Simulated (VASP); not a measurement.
OSZICAR of a VASP run on KCl (rock salt):

### OSZICAR
```
       N       E                     dE             d eps       ncg     rms          rms(c)
DAV:   1     0.940202702479E+02    0.94020E+02   -0.63313E+03  1536   0.971E+02
DAV:   2    -0.197721412291E+01   -0.95997E+02   -0.89646E+02  2084   0.253E+02
DAV:   3    -0.693425531940E+01   -0.49570E+01   -0.49366E+01  1996   0.545E+01
DAV:   4    -0.708808003043E+01   -0.15382E+00   -0.15367E+00  2592   0.884E+00
DAV:   5    -0.708935903351E+01   -0.12790E-02   -0.12790E-02  2016   0.820E-01    0.336E+00
DAV:   6    -0.679945581797E+01    0.28990E+00   -0.54655E-01  1840   0.408E+00    0.276E+00
DAV:   7    -0.678441154898E+01    0.15044E-01   -0.13567E-01  1968   0.221E+00    0.160E+00
DAV:   8    -0.679706309015E+01   -0.12652E-01   -0.20838E-02  2120   0.121E+00    0.189E-01
DAV:   9    -0.679781097669E+01   -0.74789E-03   -0.12013E-03  2008   0.233E-01    0.104E-01
DAV:  10    -0.679850010730E+01   -0.68913E-03   -0.68811E-04  1812   0.202E-01    0.119E-02
DAV:  11    -0.679851041670E+01   -0.10309E-04   -0.17612E-05  2196   0.295E-02    0.564E-03
DAV:  12    -0.679851394383E+01   -0.35271E-05   -0.47424E-06  1876   0.168E-02    0.242E-03
DAV:  13    -0.679851403139E+01   -0.87563E-07   -0.27775E-07  1508   0.449E-03
   1 F= -.67985140E+01 E0= -.67985140E+01  d E =-.250643E-15
```

Q: Which electronic solver shows in the log?

A: It is blocked Davidson (ALGO = Normal, or the opening steps of other solvers). The INCAR had ALGO = Normal.

Q: Can the final energy be trusted as converged?

A: The run converged. It stopped with EDIFF = 1E-6, NELM = 100 (PBE GGA, plane waves, VASP's PBE PAW potentials (set 64)).

The compound is KCl in the rock salt structure. The cell was not relaxed at this level, atoms are displaced from their ideal sites.
